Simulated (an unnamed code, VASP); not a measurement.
# Te2Mo (2H-MoTe2 monolayer) in two plane-wave programs, part 2 of 2

Wanted: the spread between two codes on one cell, functional and k mesh. Of the first pair: The structure shown is the start of the unnamed-code relaxation below; VASP solves that cell, so the two are compared at the walk's first step.

VASP 6.6.1 and the unnamed code.

So far: Set-up; the unnamed code: relaxation, PBE with D3(BJ); VASP: single point, PBE with D3(BJ), start cell, pair 1.

### Step 3. VASP: single point, PBE with D3(BJ), start cell, pair 1 (continued)

Level of this step: PBE with D3(BJ), no spin polarisation; plane waves and PAW (Te, Mo_sv) (VASP).

Numbers of over 12 decimals in the logs are rounded to 6 here.

From OUTCAR (step 3):

```text
ion  position               nearest neighbor table
   1  0.333  0.667  0.451-   3 2.79   3 2.79   3 2.79
   2  0.333  0.667  0.549-   3 2.79   3 2.79   3 2.79
   3  0.000  0.000  0.500-   2 2.79   1 2.79   2 2.79   1 2.79   2 2.79   1 2.79

  LATTYP: Found a hexagonal cell.
 ALAT       =     3.5500000000
 C/A-ratio  =    10.8659445070

 Subroutine GETGRP returns: Found 12 space group operations
 (whereof 12 operations were pure point group operations)

The static configuration has the point symmetry D_3h.

 Found     19 irreducible k-points:

   k-points           NKPTS =     19   k-points in BZ     NKDIM =     19   number of bands    NBANDS=     19

   dimension x,y,z NGX =    24 NGY =   24 NGZ =  252
   dimension x,y,z NGXF=    48 NGYF=   48 NGZF=  504

   ENCUT  =  400.0 eV  29.40 Ry    5.42 a.u.   5.79  5.79 62.90*2*pi/ulx,y,z

   NELECT =      26.0000    total number of electrons

 k-points in reciprocal lattice and weights: Automatic mesh
   0.00000000  0.00000000  0.00000000       0.007
   0.08333333  0.00000000  0.00000000       0.042
   0.16666667 -0.00000000  0.00000000       0.042
   0.25000000 -0.00000000  0.00000000       0.042
   0.33333333 -0.00000000  0.00000000       0.042
   0.41666667 -0.00000000  0.00000000       0.042
   0.50000000 -0.00000000  0.00000000       0.021
   0.08333333  0.08333333  0.00000000       0.042
   0.16666667  0.08333333  0.00000000       0.083
[...]
0.33333333  0.25000000  0.00000000       0.083
   0.33333333  0.33333333  0.00000000       0.014

 dipolmoment           0.000000      0.000000      0.000013 electrons x Angstroem

 average (electrostatic) potential at core
       1 -96.6681       2 -96.6680       3 -84.0351

 E-fermi :  -1.9564

 k-point     1 :       0.0000    0.0000    0.0000
  band No.  band energies     occupation
    ...
      9      -3.8706      2.00000
     10      -3.8706      2.00000
     11      -3.1884      2.00000
     12      -3.1884      2.00000
     13      -3.1092      2.00000
     14       0.4802      0.00000
     15       0.4802      0.00000
     16       0.6662      0.00000
     17       0.6662      0.00000
     18       1.5398      0.00000
    ...

 k-point     2 :       0.0833    0.0000    0.0000
  band No.  band energies     occupation
    ...
      9      -4.0863      2.00000
     10      -3.7953      2.00000
     11      -3.3108      2.00000
     12      -3.1851      2.00000
     13      -3.1032      2.00000
     14       0.0730      0.00000
     15       0.1114      0.00000
     16       0.4738      0.00000
     17       0.5424      0.00000
     18       1.7136      0.00000
    ...

 k-point     3 :       0.1667   -0.0000    0.0000
  band No.  band energies     occupation
    ...
      9      -4.6800      2.00000
     10      -3.6128      2.00000
     11      -3.5835      2.00000
     12      -3.3660      2.00000
     13      -3.1383      2.00000
     14      -0.7293      0.00000
     15      -0.4568      0.00000
     16       0.0292      0.00000
     17       0.6726      0.00000
     18       2.0273      0.00000
    ...

 Edisp (eV)   -1.15148

  Total      -2.37645    -2.37645    -4.06305     0.00000    -0.00000     0.00000
  in kB      -9.04389    -9.04389   -15.46250     0.00000    -0.00000     0.00000
  external pressure =      -11.18 kB  Pullay stress =        0.00 kB

  energy-cutoff  :      400.00
  volume of cell :      421.00
      direct lattice vectors                 reciprocal lattice vectors
     3.550000000  0.000000000  0.000000000     0.281690141  0.162633888  0.000000000
    -1.775000000  3.074390000  0.000000000     0.000000000  0.325267777  0.000000000
     0.000000000  0.000000000 38.574103000     0.000000000  0.000000000  0.025924128

 POSITION                                       TOTAL-FORCE (eV/Angst)
 -----------------------------------------------------------------------------------
     -0.00000      2.04959     17.40000        -0.000000     -0.000000      1.046991
     -0.00000      2.04959     21.17410         0.000000     -0.000000     -1.046991
      0.00000      0.00000     19.28705        -0.000000      0.000000      0.000000
 -----------------------------------------------------------------------------------
    total drift:                                0.000000     -0.000003      0.002133

  FREE ENERGIE OF THE ION-ELECTRON SYSTEM (eV)
  ---------------------------------------------------
  free  energy   TOTEN  =       -19.1017330336 eV

  energy  without entropy=      -19.1017302882  energy(sigma->0) =      -19.10173166

 vacuum level on the upper side and lower side of the slab         2.280         2.279

 total charge
# of ion       s       p       d       tot
------------------------------------------
    1        1.385   1.950   0.052   3.387
    2        1.385   1.950   0.052   3.387
    3        2.238   6.126   3.890  12.254
--------------------------------------------------
tot          5.007  10.026   3.994  19.027

[... 3 further parts left out ...]
```

### Step 4. Side by side

Known differences besides the potentials themselves: the unnamed code cuts the interaction across the vacuum, VASP repeats the sheet with a dipole correction (LDIPOL); the data sets hold 46 valence electrons in the unnamed code (on its PAW soft_1 files) and 26 in VASP; the cutoff is 420 eV in the unnamed code and 400 eV in VASP. Total energies have different zeros and are not compared.

Forces (eV/Å; atoms numbered as in POSCAR):

```
atom       unnamed x, y, z          VASP x, y, z
 Te1   0.000, 0.000, 1.057   0.000, 0.000, 1.047
 Te2  0.000, 0.000, -1.057  0.000, 0.000, -1.047
 Mo3   0.000, 0.000, 0.000   0.000, 0.000, 0.000
```

The forces differ by 4.9 meV/Å r.m.s., which is 1.0 % of the r.m.s. force of 0.494 eV/Å (both taken over all components). Where the cell holds vacuum, a pressure given here is an average over it and none of the material.

### Step 5. The unnamed code: relaxation, PBE with D3(BJ)

This run makes the geometry at which the two programs are then compared.

The structure compared here is the end of the unnamed-code relaxation.

This is the run of step 2 again, met here at its other cell.

### Step 6. VASP: single point, PBE with D3(BJ), relaxed cell, pair 2

The same cell, functional, mesh and smearing now go to VASP, with its own data sets.

INCAR

```
SYSTEM = Te2Mo
PREC = Accurate
ENCUT = 400
EDIFF = 1E-06
NELM = 120
ISMEAR = -1
SIGMA = 0.05
LREAL = .FALSE.
ALGO = Normal
GGA = PE
IVDW = 12
NBANDS = 19
LASPH = .TRUE.
LORBIT = 11
LWAVE = .FALSE.
LCHARG = .FALSE.
ISIF = 2
LDIPOL = .TRUE.
IDIPOL = 3
DIPOL = 0.5 0.5 0.5
LVHAR = .TRUE.
GGA_COMPAT = .FALSE.
EFERMI = MIDGAP
NELMDL = -8
```

POSCAR

```
Te2Mo
1.0
    3.5040334455      0.0000000000      0.0000000000
   -1.7520167228      3.0345819795      0.0000000000
    0.0000000000      0.0000000000     38.5741026309
Te Mo
2 1
Direct
    0.3333333333      0.6666666667      0.4528969120
    0.3333333333      0.6666666667      0.5471030880
    0.0000000000      0.0000000000      0.5000000000
```

KPOINTS

```
Automatic mesh
0
Gamma
12 12 1
0 0 0
```

Potentials, in the order of the species: Te and Mo_sv (PBE family, release 64).

Started as:

```bash
$ mpirun -np 1 vasp_std
```

The program printed:

```text
[... set-up lines as in an earlier step ...]
 entering main loop
       N       E                     dE             d eps       ncg     rms          rms(c)
DAV:   1     0.123663659971E+03    0.12366E+03   -0.10503E+04  1026   0.775E+02
DAV:   2    -0.716140602197E+01   -0.13083E+03   -0.12718E+03  1075   0.168E+02
DAV:   3    -0.184684222374E+02   -0.11307E+02   -0.11246E+02  1066   0.450E+01
DAV:   4    -0.186702939744E+02   -0.20187E+00   -0.20117E+00  1057   0.632E+00
[...]
DAV:  25    -0.180064660885E+02   -0.14161E-05   -0.11756E-08   502   0.365E-04    0.285E-04
DAV:  26    -0.180064673496E+02   -0.12611E-05   -0.25136E-08   542   0.412E-04    0.152E-04
DAV:  27    -0.180064674753E+02   -0.12567E-06   -0.42707E-10   478   0.156E-04
   1 F= -.19208118E+02 E0= -.19208118E+02  d E =-.636446E-06
```

Parts of OUTCAR (step 6):

```text
 Edisp (eV)   -1.20165

  Total      -0.09783    -0.09783    -0.06335     0.00000     0.00000     0.00000
  in kB      -0.38213    -0.38213    -0.24744     0.00000     0.00000     0.00000
  external pressure =       -0.34 kB  Pullay stress =        0.00 kB

 POSITION                                       TOTAL-FORCE (eV/Angst)
 -----------------------------------------------------------------------------------
     -0.00000      2.02305     17.47009        -0.000000      0.000000     -0.013394
     -0.00000      2.02305     21.10401         0.000000      0.000000      0.013394
      0.00000      0.00000     19.28705         0.000000     -0.000000      0.000000
 -----------------------------------------------------------------------------------
    total drift:                                0.000000     -0.000000     -0.000000

  FREE ENERGIE OF THE ION-ELECTRON SYSTEM (eV)
  ---------------------------------------------------
  free  energy   TOTEN  =       -19.2081181063 eV

  energy  without entropy=      -19.2081174699  energy(sigma->0) =      -19.20811779

[... 1 part as in an earlier step ...]

[... 2 further parts left out ...]
[key lines of the parts left out:]
E-fermi :  -1.9128
```

### Step 7. Differences

What differs besides the data sets and the points named for the pairs above, as far as they apply: the data sets hold 46 valence electrons in the unnamed code (on its PAW soft_1 files) and 26 in VASP. Total energies have different zeros and are not compared.

Both answers:

```csv
quantity,unnamed code,VASP,difference
gap on the k mesh (eV),1.189,1.188,+0.001
```

The largest component of a force difference here is 15 meV/Å. A gap on the mesh is an upper bound, since the band edges may lie between its points. Where the cell holds vacuum, a pressure given here is an average over it and none of the material.

### Step 8. Outcome

* r.m.s. force difference (single point, PBE with D3(BJ), start cell, pair 1): 0.99 % of the r.m.s. force
* difference in gap on the k mesh (single point, PBE with D3(BJ), relaxed cell, pair 2): 8.0e-4 eV
* r.m.s. force difference (single point, PBE with D3(BJ), relaxed cell, pair 2): 6.9 meV/Å

What this shows: The r.m.s. force difference is 6.9 meV/Å (single point, PBE with D3(BJ), relaxed cell, pair 2), within the 12 meV/Å picked in this series as the mark of a large difference. The data sets hold unlike numbers of valence electrons (46 in the unnamed code and 26 in VASP), so part of the differences may come from the potentials. How closely two codes agree says nothing of how well the functional describes the real material.

[Lines on the potential files, build, host, timing and source positions are cut from VASP's logs without a mark.]

[Logs are printed without paths, hosts, clocks, repeated set-up lines and the standing remarks that a program may print on its own settings, such as how far it seeks lower states.]

[Hosts, paths, dates, database ids (printed as entryN), source tags and the programs' standing remarks are cut or masked in the printed files.]

[VASP runs that did not converge can be left out without a line of their own.]
